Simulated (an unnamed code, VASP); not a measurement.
**Cross-check of Al between VASP and the unnamed code**

One calculation is typed for both programs; each brings its own data sets. How far apart do they land? Of the first pair: The structure shown is the end of the unnamed-code relaxation below.

Program: the unnamed code. Level of theory: plane waves, with VASP 6.6.1 beside it; LDA. Results are calculated unless marked as measured.

### Step 1. Set-up

The cell holds 5 atoms: 5 Al. Its edges and angles: a = 2.766 Å, b = 2.766 Å, c = 42.460 Å, α = 90.0°, β = 90.0°, γ = 120.0°. Vacuum lies along c.

### Step 2. The unnamed code: relaxation, LDA

The unnamed code runs on its default PAW (the set named soft_2) files.

This run makes the geometry at which the two programs are then compared.

File input.yaml:

```yaml
crystal:
  lattice:
    - [2.7659423349, 2.795e-06, 0.0]
    - [-1.382973588, 2.3953749299, 0.0]
    - [0.0, 0.0, 42.460003127]
  atoms:
    - { symbol: Al, position: [0.0, 0.0, 0.1523886527] }
    - { symbol: Al, position: [0.3333333333, 0.6666666667, 0.2077724959] }
    - { symbol: Al, position: [0.6666666667, 0.3333333333, 0.262953113] }
    - { symbol: Al, position: [0.0, 0.0, 0.3181337301] }
    - { symbol: Al, position: [0.3333333333, 0.6666666667, 0.3735175733] }
  periodic: [true, true, false]
kpoints:
  mp_grid: { grid: [12, 12, 1] }
hamiltonian:
  xc: lda
scf:
  occupations: { method: methfessel_paxton, width: 0.15 }
output:
  forces: true
  stress: true
  eigenvalues: true
  write_density: true
  write_potential: true
  elf: true
  volumetric_format: npy
relax:
  adjacent_minimum: "off"
  f_tol: 0.001
  max_steps: 60
  cell: { stress_2d_tol: 0.002 }
```

The run is started by

```console
$ dft run input.yaml --threads 8 --pin off --max-ram 14336MiB --backend cpu --events-out ev --progress --plain --runs-dir out
```

Numbers of over 12 decimals in the logs are rounded to 6 here.

The log of the run:

```text
Engine: dft, x86_64-unknown-linux-gnu
Pseudopotentials: kind: paw
Pseudopotential: Al, paw, valence charge 3, recommended cutoff 420 eV (normal), Al.paw
Functional definition: SPW92
  exchange = slater_x
  correlation = pw_c
Crystal: 5 atoms, lattice volume = 281.318 Å³
Basis set: ecut = 420 eV, 5493 PW (Γ)
Bands: 13, of which v1, the nominal top of the filled ones, is band 8 counted from 1 (7 counted from 0)
Symmetry: 12 space group operations
Space group: P-3m1 (ITA 164), of the structure as read, at distance tolerance 6.6e-5 Å
k-points: 19 of 144
Non-local potential: Al, projectors of the file, l = 0: 2, l = 1: 2, l = 2: 1
PAW form: soft (Blöchl's): semilocal exchange-correlation on the pseudo side does not see the compensation charge
PAW frozen core: Al, regenerated for the run's functional, and the local potential with it (the file was generated under x = pbe(κ = 0.804, μ = 0.219515), c = pbe(β = 0.066725))
PAW one-centre angular grid: Al, 110 points (default); XC on 64 Gauss nodes
Initial density: superposition of atomic densities (neutral atoms: chi_scale 0, normalization atom), corrected by the library's trained network
Initial wavefunctions: pseudopotential atomic-orbital guess
Functional: x = slater, c = lda
SCF iter   1: F=—  HF=-2563.620717 eV  |F-HF|=—  |Δ(HF+E_count)|=         —  Δρ=2.47e-3  dr2=2.36e-1  ethr=1.77e-3  ⟨swp⟩=11.8  Hψ=2657  notcnv=0
preconditioner: auto → LDOS  [metal: Δε(μ)=0.093 eV  Ē_g=7.025 eV  σ=0.150 eV  W_gap=0.49  n_scr=22 (ndim 8)  ℏωp=8.6 eV  f_vac=0.652  D(μ)=1.99/eV (n_scr^D=14)  β→1.0]
SCF iter   2: F=—  HF=-2563.607370 eV  |F-HF|=—  |Δ(HF+E_count)|=   1.33e-2  S|Δr|=    0.00e0  Δρ=8.57e-4  dr2=2.95e-2  ethr=1.57e-3  ⟨swp⟩=1.4  Hψ=421  notcnv=0  defer=7
SCF iter   3: F=—  HF=-2563.605646 eV  |F-HF|=—  |Δ(HF+E_count)|=   1.72e-3  S|Δr|=    0.00e0  Δρ=3.28e-4  dr2=3.50e-3  ethr=1.96e-4  ⟨swp⟩=2.5  Hψ=363  notcnv=0  defer=7
SCF iter   4: F=—  HF=-2563.605389 eV  |F-HF|=—  |Δ(HF+E_count)|=   2.56e-4  S|Δr|=    0.00e0  Δρ=6.78e-5  dr2=1.36e-4  ethr=2.33e-5  ⟨swp⟩=2.3  Hψ=365  notcnv=0  defer=7
SCF iter   5: F=—  HF=-2563.605402 eV  |F-HF|=—  |Δ(HF+E_count)|=   1.22e-5  S|Δr|=    0.00e0  Δρ=2.15e-5  dr2=4.12e-6  ethr=9.08e-7  ⟨swp⟩=2.8  Hψ=404  notcnv=0  defer=7
SCF iter   6: F=—  HF=-2563.605423 eV  |F-HF|=—  |Δ(HF+E_count)|=   2.15e-5  S|Δr|=    0.00e0  Δρ=4.49e-6  dr2=1.80e-7  ethr=2.75e-8  ⟨swp⟩=3.2  Hψ=513  notcnv=0  defer=7
iter 7 did not close the SCF: its close was put off until two iterations running show no level that it waits for move by more than its bar (scf_convergence_deferred on its scf_iter line)
SCF iter   7: F=-2563.605423 eV  HF=-2563.605423 eV  |F-HF|=1.70e-9  |Δ(HF+E_count)|=   9.84e-9  S|Δr|=    0.00e0  Δρ=9.99e-7  dr2=5.61e-9  ethr=6.67e-10  ⟨swp⟩=22.3  Hψ=2951  notcnv=0
iter 8 did not close the SCF: its close was put off until two iterations running show no level that it waits for move by more than its bar (scf_convergence_deferred on its scf_iter line)
SCF iter   8: F=-2563.605423 eV  HF=-2563.605423 eV  |F-HF|=4.37e-11  |Δ(HF+E_count)|=   4.34e-9  S|Δr|=    0.00e0  Δρ=9.62e-8  dr2=3.40e-11  ethr=3.74e-11  ⟨swp⟩=8.8  Hψ=1851  notcnv=0
[...]
SCF 1 converged in 9 iterations: F = -2563.605423 eV  dr2 = 2.80e-13
  greatest PAW one-centre occupation: 0.471 electrons in one spin orbital (limit 2), on the Al atom at site 4 (counted from 0), in its partial waves of l = 0
relax step   1: F+E_penalty+E_count = -2563.60542314 eV  Δ(F+E_penalty+E_count) = +0.000e0 eV  max|allowed force component| = 9.570e-4 eV/Å  Δτ_max = 0.0000 Å  P = +0.002 N/m  Ω = 281.318 Å³  fix = [c, alpha, beta]  reactions: c +0.000 N/m  (9 SCF iters, dr2 threshold 1.00e-7 eV, accepted)
Initial density: handed on by an earlier stage of this run
Initial wavefunctions: pseudopotential atomic-orbital guess (no wavefunctions were taken with the density)
[...]
SCF iter   1: F=—  HF=-2563.605403 eV  |F-HF|=—  |Δ(HF+E_count)|=         —  Δρ=4.45e-7  dr2=1.31e-9  ethr=4.91e-7  ⟨swp⟩=5.4  Hψ=3745  notcnv=0
eigensolver tolerance schedule: the retry pair's looser diagonalisation over-reported the residual by 56066.13 of it (diagonalisation noise at an unbounded share of the residual, at the tolerance the schedule requests for it); recorded, not acted on — ethr = c·dr2/N_el stays at c = 1.0e-1
preconditioner: auto → LDOS  [metal: Δε(μ)=0.063 eV  Ē_g=7.001 eV  σ=0.150 eV  W_gap=0.35  n_scr=22 (ndim 8)  ℏωp=8.6 eV  f_vac=0.653  D(μ)=1.87/eV (n_scr^D=14)  β→1.0]
SCF iter   2: F=—  HF=-2563.605423 eV  |F-HF|=—  |Δ(HF+E_count)|=   2.00e-5  S|Δr|=    0.00e0  Δρ=4.84e-7  dr2=2.40e-9  ethr=8.75e-12  ⟨swp⟩=6.4  Hψ=999  notcnv=0
SCF iter   3: F=—  HF=-2563.605423 eV  |F-HF|=—  |Δ(HF+E_count)|=  1.96e-10  S|Δr|=    0.00e0  Δρ=2.39e-7  dr2=2.65e-10  ethr=8.75e-12  ⟨swp⟩=1.9  Hψ=313  notcnv=0
SCF iter   4: F=—  HF=-2563.605423 eV  |F-HF|=—  |Δ(HF+E_count)|=    0.00e0  S|Δr|=    0.00e0  Δρ=1.74e-7  dr2=1.97e-10  ethr=1.77e-12  ⟨swp⟩=1.4  Hψ=287  notcnv=0
SCF iter   5: F=—  HF=-2563.605423 eV  |F-HF|=—  |Δ(HF+E_count)|=  5.46e-12  S|Δr|=    0.00e0  Δρ=1.31e-7  dr2=1.18e-10  ethr=1.31e-12  ⟨swp⟩=1.1  Hψ=269  notcnv=0
SCF iter   6: F=—  HF=-2563.605423 eV  |F-HF|=—  |Δ(HF+E_count)|=  1.36e-12  S|Δr|=    0.00e0  Δρ=9.71e-8  dr2=6.43e-11  ethr=7.86e-13 (applied; sched 1.00e-12)  ⟨swp⟩=1.3  Hψ=276  notcnv=0
SCF iter   7: F=—  HF=-2563.605423 eV  |F-HF|=—  |Δ(HF+E_count)|=  1.68e-11  S|Δr|=    0.00e0  Δρ=5.74e-8  dr2=2.07e-11  ethr=4.28e-13 (applied; sched 1.00e-12)  ⟨swp⟩=1.5  Hψ=295  notcnv=0
SCF iter   8: F=—  HF=-2563.605423 eV  |F-HF|=—  |Δ(HF+E_count)|=  4.55e-13  S|Δr|=    0.00e0  Δρ=1.57e-8  dr2=1.27e-12  ethr=1.38e-13 (applied; sched 1.00e-12)  ⟨swp⟩=2.2  Hψ=345  notcnv=0
SCF iter   9: F=—  HF=-2563.605423 eV  |F-HF|=—  |Δ(HF+E_count)|=  7.73e-12  S|Δr|=    0.00e0  Δρ=3.10e-8  dr2=5.94e-12  ethr=8.48e-15 (applied; sched 1.00e-12)  ⟨swp⟩=2.9  Hψ=466  notcnv=0  recentre
SCF iter  10: F=-2563.605423 eV  HF=-2563.605423 eV  |F-HF|=4.55e-12  |Δ(HF+E_count)|=  2.73e-12  S|Δr|=    0.00e0  Δρ=1.27e-9  dr2=8.62e-15  ethr=1.00e-12  ⟨swp⟩=7.9  Hψ=1523  notcnv=0
SCF 2 converged in 10 iterations: F = -2563.605423 eV  dr2 = 8.62e-15
relax step   2: F+E_penalty+E_count = -2563.60542314 eV  Δ(F+E_penalty+E_count) = +1.774e-11 eV  max|allowed force component| = 9.571e-4 eV/Å  Δτ_max = 0.0000 Å  P = +0.002 N/m  Ω = 281.318 Å³  fix = [c, alpha, beta]  reactions: c +0.000 N/m  stress off target by 1.75e-3 N/m on what of the cell is left free  SCF on the basis re-selected at this cell (its energy is not comparable with the rows above)  (10 SCF iters)
basis re-selected at this cell: Δ(F+E_penalty+E_count) = +1.774e-11 eV, ΔP = -0.000 N/m vs the last step (what re-selecting the basis moved, of the pressure what is left beyond the Pulay correction that the steps carried, after the strain that the cell walked since its last selection, with what the two solves' SCF thresholds leave and, on support functions, any second-order correction that the steps lacked; it is no  [...]
WARN: The output density's exchange-correlation potential varies sharply where the density is thin. Do not read a vacuum level from v_tot or v_xc, or from such a field of the output density. On a cell that repeats whose density bears no net charge and no dipole along the vacuum's axis use v_es (v_loc + v_h of the components); under efield.dipole_correction with no amplitude use v_es + v_field, which holds any externa [...]
SCF converged after 10 iterations
Stability not checked: this state was not tested for a lower state beside it, because cold or Methfessel-Paxton smearing, or corrected tetrahedra, fill the levels in a way that the test cannot read (fill_not_monotonic; see scf.lower_state_search)
Free energy (F): -2563.605423 eV
Harris-Foulkes:  -2563.605423 eV  (|F-HF|=4.55e-12)
Internal energy: -2563.603612 eV  (E = F + TS)
E sigma→0 (E₀):  -2563.604970 eV
Entropy (-TS):   -0.001812 eV (-0.362 meV/atom)
Fermi energy:    -4.145904 eV
--- Per-component energies (eV) ---
  E_band       = -128.817614
  E_kinetic    = 115.097492
  E_local      = -20600.450554  (includes V_loc(G=0)·N_el)
  E_nonlocal   = 55.767732
  E_hartree    = 10233.547063
  E_xc         = -196.431875
  E_vxc        = -146.083019  (∫ρ·V_xc dr)
  E_paw        = -2216.612635  (= ΣΔE_a)
  E_vpaw       = -20.243370  (= ΣTr[D̂ρ^β])
  E_aug_tail   = -0.000019  (compensation charges beyond the density's cutoff)
  E_ewald      = 10045.200602
  E_core_change = 0.278583  (= ΣΔE_core)
  E_smearing   = -0.001812  (= −TS)
  E_closure    = 0.000000  (closes the sum)
  Σ components = -2563.605423   (vs F -2563.605423, Δ=0.00e0)
--- Forces (eV/Å), atoms counted from 1 ---
  atom   1  Al     0.00000000    -0.00000000    -0.00012594
  atom   2  Al    -0.00000000    -0.00000000    -0.00095715
  atom   3  Al    -0.00000000    -0.00000000     0.00000000
  atom   4  Al     0.00000000     0.00000000     0.00095715
  atom   5  Al     0.00000000     0.00000000     0.00012594
  max |Σ_I F_I| component: 6.94e-18 eV/Å
--- 2D stress c σ (N/m, compression-positive) ---
        0.001753      -0.000000       0.000000
       -0.000000       0.001753       0.000000
        0.000000       0.000000       0.000000
  P = ½ c Tr σ = 0.0018 N/m
--- Band table (eV; the first three rows and the last of 19) ---
  k-point 0: bands = [... 4 lower, -10.3197, -8.1769, -5.8092, -3.4356, -1.4580 (-1.4581°), -0.3510 (-0.3623°), 0.2309, 0.6860, ... 1 higher]
  k-point 1: bands = [... 4 lower, -10.1447, -8.0101, -5.6428, -3.2713, -1.2912 (-1.2913°), -0.1767 (-0.1876°), 0.4065, 0.8622, ... 1 higher]
  k-point 2: bands = [... 4 lower, -9.6223, -7.5103, -5.1478, -2.7901, -0.8151 (-0.8151°), 0.3266 (0.3180°), 0.9035 (0.7251°?), 1.3440, ... 1 higher]
  k-point 18: bands = [... 4 lower, -6.5124, -6.5124, -5.7493, -5.7493, -5.2512, -4.5476, -3.3360, -3.3360, ... 1 higher]
  ° read free of the cell's end (the report's vacuum.weakly_bound_levels)
  °? not known for the slab's own: over its row's bound_up_to_ev there, or no deeper under its free states than its continued_xc_part_ev in size
--- Relaxed structure (1 steps of the walk, 1 accepted, 1 SCFs on fresh bases) ---
  F+E_penalty+E_count = -2563.60542314 eV   max|allowed force component| = 9.571e-4 eV/Å   (the final SCF, on the basis selected at the relaxed cell)
  cell:  # Å, volume = 281.3176 Å³
    - [2.765942, 2.795005194085174e-6, 0.0]
    - [-1.382974, 2.395375, 0.0]
    - [0.0, 0.0, 42.460003127]
  atoms:
    - { symbol: Al, position: [-1.8503717064699774e-18, -4.699944137567982e-17, 0.1523886527] }
    - { symbol: Al, position: [0.333333, 0.666667, 0.2077724959] }
    - { symbol: Al, position: [0.666667, 0.333333, 0.262953113] }
    - { symbol: Al, position: [-1.8503717064699774e-18, -4.699944137567982e-17, 0.3181337301] }
    - { symbol: Al, position: [0.333333, 0.666667, 0.3735175733] }
```

It took 2 s on 8 threads of Intel Xeon Platinum 8488C (Sapphire Rapids), shared host; peak memory 0.72 GiB.

[end of part 1 of 2]

[Lines on the potential files, build, host, timing and source positions are cut from VASP's logs without a mark.]

[Logs are printed without paths, hosts, clocks, repeated set-up lines and the standing remarks that a program may print on its own settings, such as how far it seeks lower states.]

[Hosts, paths, dates, database ids (printed as entryN), source tags and the programs' standing remarks are cut or masked in the printed files.]

[VASP runs that did not converge can be left out without a line of their own.]
